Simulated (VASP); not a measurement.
**BaAg2As2: Fe into a neighbouring Ag vacancy**

How hard is this move in BaAg2As2: Fe into a neighbouring Ag vacancy? Both ends are relaxed first, then a band of images between them. The start is a cell from a database of measured crystal structures.

Program: VASP 6.6.1. Level of theory: PBE; plane waves and PAW (Ba_sv, Ag, As), in the first sound run; inputs show where later runs differ. Results are calculated unless marked as measured.

### Step 1. The host crystal

The structure is tetragonal, space group I4/mmm (No. 139). The conventional cell has a = 4.603 Å, b = 4.603 Å, c = 10.867 Å, α = 90.00°, β = 90.00°, γ = 90.00°. Nearest to Ba lie 10 As at 3.49 to 4.18 Å and 8 Ag at 3.56 Å. Nearest to Ag lie 4 As at 2.72 Å and 4 Ag at 3.25 Å and 4 Ba at 3.56 Å. Nearest to As lie 1 As at 2.52 Å and 4 Ag at 2.72 Å and 5 Ba at 3.49 to 4.18 Å. Farther neighbours are not listed.

Coordinates:

```cif
data_structure
_symmetry_space_group_name_H-M 'P 1'
_symmetry_Int_Tables_number 1
_cell_length_a 6.3337
_cell_length_b 6.3337
_cell_length_c 6.3337
_cell_angle_alpha 137.390
_cell_angle_beta 137.390
_cell_angle_gamma 61.839
_cell_volume 115.10
loop_
_atom_site_label
_atom_site_type_symbol
_atom_site_fract_x
_atom_site_fract_y
_atom_site_fract_z
_atom_site_occupancy
Ba1 Ba 0.00000 0.00000 0.00000 1
Ag2 Ag 0.25000 0.75000 0.50000 1
Ag3 Ag 0.75000 0.25000 0.50000 1
As4 As 0.61580 0.61580 0.00000 1
As5 As 0.38420 0.38420 0.00000 1
```

### Step 2. Relax the host

First cell and atoms are relaxed at a raised cutoff, so that later runs start from this functional's own cell.

The input, INCAR:

```
SYSTEM = BaAg2As2
PREC = Accurate
ENCUT = 350
EDIFF = 1E-06
NELM = 120
ISMEAR = 1
SIGMA = 0.15
LREAL = .FALSE.
ALGO = Normal
GGA = PE
NBANDS = 27
LASPH = .TRUE.
LORBIT = 11
LWAVE = .FALSE.
LCHARG = .FALSE.
KPAR = 3
IBRION = 2
NSW = 40
ISIF = 3
EDIFFG = -0.02
POTIM = 0.4
```

The input, POSCAR:

```
BaAg2As2
1.0
   -2.3012500000      2.3012500000      5.4336000000
    2.3012500000     -2.3012500000      5.4336000000
    2.3012500000      2.3012500000     -5.4336000000
Ba Ag As
1 2 2
Direct
    0.0000000000      0.0000000000      0.0000000000
    0.2500000000      0.7500000000      0.5000000000
    0.7500000000      0.2500000000      0.5000000000
    0.6158000000      0.6158000000      0.0000000000
    0.3842000000      0.3842000000      0.0000000000
```

The input, KPOINTS:

```
Automatic mesh
0
Gamma
7 7 7
0 0 0
```

Potentials, in the order of the species: Ba_sv, Ag and As (PBE family, release 64).

The run is started by

```console
mpirun -np 3 vasp_std
```

The log of the run:

```text
[banner, memory and clock lines left out]
running    3 mpi-ranks, on    1 nodes
 distrk:  each k-point on    1 cores,    3 groups
 distr:  one band on    1 cores,    1 groups

 POSCAR found type information on POSCAR BaAgAs
 POSCAR found :  3 types and       5 ions
 LDA part: xc-table for (Slater+PW92), standard interpolation
 POSCAR, INCAR and KPOINTS ok, starting setup
 FFT: planning ... GRIDC
 FFT: planning ... GRID_SOFT
 FFT: planning ... GRID
 WAVECAR not read
 entering main loop
       N       E                     dE             d eps       ncg     rms          rms(c)
DAV:   1     0.196649884817E+03    0.19665E+03   -0.15687E+04  2160   0.103E+03
DAV:   2    -0.990554243354E+01   -0.20656E+03   -0.20115E+03  2512   0.236E+02
DAV:   3    -0.201953780558E+02   -0.10290E+02   -0.10207E+02  2784   0.508E+01
DAV:   4    -0.203756949839E+02   -0.18032E+00   -0.17990E+00  2855   0.638E+00
DAV:   5    -0.203793836390E+02   -0.36887E-02   -0.36874E-02  2877   0.759E-01    0.909E+00
DAV:   6    -0.190953160241E+02    0.12841E+01   -0.83835E+00  2441   0.249E+01    0.770E+00
DAV:   7    -0.190801002456E+02    0.15216E-01   -0.89044E-01  2340   0.621E+00    0.404E+00
DAV:   8    -0.190621657343E+02    0.17935E-01   -0.10114E-01  2494   0.253E+00    0.693E-01
DAV:   9    -0.190584175053E+02    0.37482E-02   -0.22974E-02  2422   0.137E+00    0.119E-01
DAV:  10    -0.190586520241E+02   -0.23452E-03   -0.31650E-03  2520   0.312E-01    0.677E-02
DAV:  11    -0.190586844489E+02   -0.32425E-04   -0.48014E-04  2443   0.172E-01    0.222E-02
DAV:  12    -0.190586901687E+02   -0.57199E-05   -0.51376E-05  2427   0.675E-02    0.553E-03
DAV:  13    -0.190586908143E+02   -0.64557E-06   -0.48628E-06  2637   0.106E-02
   1 F= -.19058691E+02 E0= -.19058142E+02  d E =-.190587E+02
 curvature:   0.00 expect dE= 0.000E+00 dE for cont linesearch  0.000E+00
 trial: gam= 0.00000 g(F)=  0.595E-02 g(S)=  0.985E-01 ort = 0.000E+00 (trialstep = 0.100E+01)
 search vector abs. value=  0.104E+00
 bond charge predicted
       N       E                     dE             d eps       ncg     rms          rms(c)
DAV:   1    -0.198918036327E+02   -0.83311E+00   -0.15880E+01  2193   0.322E+01    0.646E+00
DAV:   2    -0.191660598316E+02    0.72574E+00   -0.26417E+00  2442   0.144E+01    0.229E+00
DAV:   3    -0.191269979592E+02    0.39062E-01   -0.12931E-01  2365   0.181E+00    0.162E+00
DAV:   4    -0.191130639025E+02    0.13934E-01   -0.82127E-02  2908   0.169E+00    0.254E-01
DAV:   5    -0.191117555620E+02    0.13083E-02   -0.77827E-03  2405   0.691E-01    0.192E-01
DAV:   6    -0.191116088666E+02    0.14670E-03   -0.27571E-03  2409   0.305E-01    0.609E-02
DAV:   7    -0.191116076907E+02    0.11759E-05   -0.43038E-04  2688   0.142E-01    0.242E-02
DAV:   8    -0.191116029429E+02    0.47477E-05   -0.35566E-05  2622   0.424E-02    0.151E-02
DAV:   9    -0.191116000617E+02    0.28812E-05   -0.57771E-06  2209   0.136E-02    0.789E-03
DAV:  10    -0.191115991628E+02    0.89895E-06   -0.52999E-06  2440   0.191E-02
   2 F= -.19111599E+02 E0= -.19110202E+02  d E =-.529083E-01
[... from here on, the cycles between the ionic steps are left out ...]
   3 F= -.19111814E+02 E0= -.19110380E+02  d E =-.531229E-01
   4 F= -.19117849E+02 E0= -.19116228E+02  d E =-.603529E-02
   5 F= -.19124936E+02 E0= -.19123553E+02  d E =-.131219E-01
   6 F= -.19126997E+02 E0= -.19125591E+02  d E =-.206114E-02
   7 F= -.19127355E+02 E0= -.19125916E+02  d E =-.241903E-02
   8 F= -.19128378E+02 E0= -.19126804E+02  d E =-.102314E-02
   9 F= -.19128423E+02 E0= -.19126816E+02  d E =-.106816E-02
 curvature:  -1.58 expect dE=-0.248E-03 dE for cont linesearch -0.145E-07
 trial: gam= 0.29329 g(F)=  0.436E-04 g(S)=  0.114E-03 ort = 0.372E-05 (trialstep = 0.178E+01)
 search vector abs. value=  0.289E-03
 bond charge predicted
       N       E                     dE             d eps       ncg     rms          rms(c)
DAV:   1    -0.191297119297E+02   -0.12894E-02   -0.38471E-02  2169   0.134E+00    0.233E-01
DAV:   2    -0.191286381187E+02    0.10738E-02   -0.54217E-03  2478   0.653E-01    0.105E-01
DAV:   3    -0.191285578562E+02    0.80262E-04   -0.23499E-04  2493   0.904E-02    0.641E-02
DAV:   4    -0.191285164586E+02    0.41398E-04   -0.16558E-04  2926   0.672E-02    0.102E-02
DAV:   5    -0.191285139199E+02    0.25387E-05   -0.19357E-05  2299   0.340E-02    0.109E-02
DAV:   6    -0.191285125476E+02    0.13722E-05   -0.29936E-06  2012   0.878E-03    0.197E-03
DAV:   7    -0.191285123880E+02    0.15964E-06   -0.39176E-07  1140   0.500E-03
  10 F= -.19128512E+02 E0= -.19126825E+02  d E =-.896202E-04
 trial-energy change:   -0.000090  1 .order   -0.000100   -0.000281    0.000081
 step:   1.3201(harm=  1.3782)  dis= 0.00278  next Energy=   -19.128523 (dE=-0.100E-03)
 reached required accuracy - stopping structural energy minimisation
```

The job ended after 2.9 min (3 MPI ranks of Intel Xeon Platinum 8488C (Sapphire Rapids), shared host; peak memory 0.91 GiB).

The logs omit lines about the potential files and the build; timing stands in the text.

OUTCAR, selected parts (step 2):

```text
ion  position               nearest neighbor table
   1  0.000  0.000  0.000-   4 3.49   4 3.49   4 3.49   5 3.49   4 3.49   5 3.49   5 3.49   5 3.49
                             2 3.56   3 3.56   3 3.56   2 3.56   3 3.56   2 3.56   2 3.56   3 3.56
   2  0.250  0.750  0.500-   5 2.72   4 2.72   5 2.72   4 2.72   3 3.25   3 3.25   3 3.25   3 3.25
                             1 3.56   1 3.56   1 3.56   1 3.56
   3  0.750  0.250  0.500-   5 2.72   4 2.72   5 2.72   4 2.72   2 3.25   2 3.25   2 3.25   2 3.25
                             1 3.56   1 3.56   1 3.56   1 3.56
   4  0.616  0.616  0.000-   5 2.52   3 2.72   2 2.72   2 2.72   3 2.72   1 3.49   1 3.49   1 3.49
                             1 3.49
   5  0.384  0.384  0.000-   4 2.52   2 2.72   3 2.72   3 2.72   2 2.72   1 3.49   1 3.49   1 3.49
                             1 3.49

  LATTYP: Found a body centered tetragonal cell.
 ALAT       =     4.6025000000
 C/A-ratio  =     2.3611515481

 Subroutine GETGRP returns: Found 16 space group operations
 (whereof 16 operations were pure point group operations)

The static configuration has the point symmetry D_4h.

 Found     40 irreducible k-points:

   k-points           NKPTS =     40   k-points in BZ     NKDIM =     40   number of bands    NBANDS=     27

   dimension x,y,z NGX =    40 NGY =   40 NGZ =   40
   dimension x,y,z NGXF=    80 NGYF=   80 NGZF=   80

   ENCUT  =  350.0 eV  25.72 Ry    5.07 a.u.   9.66  9.66  9.66*2*pi/ulx,y,z

   NELECT =      42.0000    total number of electrons

 k-points in reciprocal lattice and weights: Automatic mesh
   0.00000000  0.00000000  0.00000000       0.003
   0.14285714  0.00000000 -0.00000000       0.023
   0.28571429  0.00000000  0.00000000       0.023
   0.42857143  0.00000000  0.00000000       0.023
   0.14285714  0.14285714 -0.00000000       0.023
   0.28571429  0.14285714 -0.00000000       0.047
   0.42857143  0.14285714 -0.00000000       0.047
  -0.42857143  0.14285714 -0.00000000       0.047
  -0.28571429  0.14285714  0.00000000       0.047
[...]
-0.42857143  0.42857143  0.42857143       0.012
  -0.42857143 -0.42857143  0.42857143       0.006

 average (electrostatic) potential at core
       1 -34.8096       2 -74.0772       3 -74.0772       4 -49.4798       5 -49.4798

 E-fermi :   5.3589

 k-point     1 :       0.0000    0.0000    0.0000
  band No.  band energies     occupation
    ...
     17       1.6750      2.00000
     18       3.4584      2.00000
     19       3.4584      2.00000
     20       4.7396      2.00000
     21       4.7396      2.00000
     22       5.6230     -0.03198
     23       6.5111     -0.00000
     24       7.6607     -0.00000
     25       8.2011     -0.00000
     26       8.7916      0.00000
    ...

 k-point     2 :       0.1429    0.0000   -0.0000
  band No.  band energies     occupation
    ...
     17       1.5053      2.00000
     18       3.0354      2.00000
     19       3.6640      2.00000
     20       4.1304      2.00000
     21       4.5930      2.00000
     22       6.1202     -0.00000
     23       6.9673     -0.00000
     24       7.9420     -0.00000
     25       8.2322     -0.00000
     26       9.0221      0.00000
    ...

 k-point     3 :       0.2857    0.0000    0.0000
  band No.  band energies     occupation
    ...
     17       1.5062      2.00000
     18       2.1587      2.00000
     19       3.7632      2.00000
     20       3.7669      2.00000
     21       4.7366      2.00000
     22       6.4225     -0.00000
     23       7.1956     -0.00000
     24       7.4541     -0.00000
     25       8.6404      0.00000
     26       9.1337      0.00000
    ...

  Total       -0.0171998     -0.0171998     -0.0433531      0.0000000      0.0000000      0.0000000
  in kB       -0.2296738     -0.2296738     -0.5789057      0.0000000      0.0000000      0.0000000
  external PRESSURE =      -0.3460844 kB  Pullay stress =       0.0000000 kB

  energy-cutoff  :      350.00
  volume of cell :      119.98
      direct lattice vectors                 reciprocal lattice vectors
    -2.286904662  2.286904662  5.735442228     0.000000000  0.218636137  0.087177236
     2.286904662 -2.286904662  5.735442228     0.218636137  0.000000000  0.087177236
     2.286904662  2.286904662 -5.735442228     0.218636137  0.218636137  0.000000000

 POSITION                                       TOTAL-FORCE (eV/Angst)
 -----------------------------------------------------------------------------------
      0.00000      0.00000     11.47088        -0.000000     -0.000000      0.000000
      2.28690      0.00000      2.86772        -0.000000     -0.000000      0.000000
      0.00000      2.28690      2.86772        -0.000000     -0.000000      0.000000
      0.00000      0.00000      7.07190         0.000000      0.000000      0.003092
      0.00000      0.00000      4.39898        -0.000000     -0.000000     -0.003092
 -----------------------------------------------------------------------------------
    total drift:                                0.000000     -0.000000      0.000000

  FREE ENERGIE OF THE ION-ELECTRON SYSTEM (eV)
  ---------------------------------------------------
  free  energy   TOTEN  =       -19.1285123880 eV

  energy  without entropy=      -19.1234512749  energy(sigma->0) =      -19.12682535

 reached required accuracy - stopping structural energy minimisation

 total charge
# of ion       s       p       d       tot
------------------------------------------
    1        2.005   5.600   0.319   7.923
    2        0.389   0.286   9.164   9.839
    3        0.389   0.286   9.164   9.839
    4        1.248   1.429   0.032   2.709
    5        1.248   1.429   0.032   2.709
--------------------------------------------------
tot          5.279   9.030  18.710  33.019

[... 3 further parts left out ...]
```

CONTCAR:

```
BaAg2As2
   1.00000000000000
    -2.2869046619444919    2.2869046619444919    5.7354422282938682
     2.2869046619444919   -2.2869046619444919    5.7354422282938682
     2.2869046619444919    2.2869046619444919   -5.7354422282938682
  Ba              Ag              As
     1     2     2
Direct
     1.0000000000000000    1.0000000000000000    0.0000000000000000
     0.2500000000000000    0.7500000000000000    0.5000000000000000
     0.7500000000000000    0.2500000000000000    0.5000000000000000
     0.6165090947249590    0.6165090947249590    0.0000000000000000
     0.3834909052750411    0.3834909052750411    0.0000000000000000
```

Harder data sets than Ba_sv exist (the GW ones), and pressures, volumes and forces can shift noticeably with them. The run keeps the 16 symmetry operations of its start, so it cannot find a distortion of lower symmetry.

Relaxation path:

```
step  energy less that of the first step (eV)  largest force (eV/Å)  pressure (GPa)  volume (Å³)
   1                                   0.0000                0.2776            2.68       115.10
   2                                  -0.0529                0.0949           -0.12       120.29
   3                                  -0.0531                0.0850           -0.33       120.71
   4                                  -0.0592                0.0217           -0.18       120.43
   5                                  -0.0662                0.1135            0.19       119.67
   6                                  -0.0683                0.0849           -0.09       120.16
   7                                  -0.0687                0.0715           -0.20       120.39
   8                                  -0.0697                0.0327            0.03       119.90
   9                                  -0.0697                0.0238            0.09       119.79
  10                                  -0.0698                0.0031           -0.03       119.98
```

```
conventional cell, symmetrised  before   after  change
                         a (Å)   4.603   4.574  -0.6 %
                         b (Å)   4.603   4.574  -0.6 %
                         c (Å)  10.867  11.471  +5.6 %
              volume (Å³/atom)   23.02   24.00  +4.2 %
```

The relaxed structure:

```xyz
5
Lattice="-2.2869 2.2869 5.7354 2.2869 -2.2869 5.7354 2.2869 2.2869 -5.7354" Properties=species:S:1:pos:R:3 pbc="T T T"
Ba    0.0000    0.0000    0.0000
Ag    2.2869    0.0000    2.8677
Ag    0.0000    2.2869    2.8677
As    0.0000    0.0000    7.0719
As    0.0000    0.0000    4.3990
```

This step gave:

| Property | Result |
| --- | --- |
| electronic cycles | 78 |
| electrons | 42 |
| free energy (TOTEN) | -19.13 eV |
| energy at zero smearing | -19.13 eV |
| Fermi energy | 5.359 eV |
| labelled metallic, from the levels on this mesh | yes |

The run ended after 10 ionic steps, 0.070 eV below its first step, once forces and stress met EDIFFG = -0.02.

(Continued in part 2 of 4.)

[Lines on the potential files, build, host, timing and source positions are cut from VASP's logs without a mark.]

[Logs are printed without paths, hosts, clocks, repeated set-up lines and the standing remarks that a program may print on its own settings, such as how far it seeks lower states.]

[Hosts, paths, dates, database ids (printed as entryN), source tags and the programs' standing remarks are cut or masked in the printed files.]

[Runs that stopped without an error message from VASP are left out.]
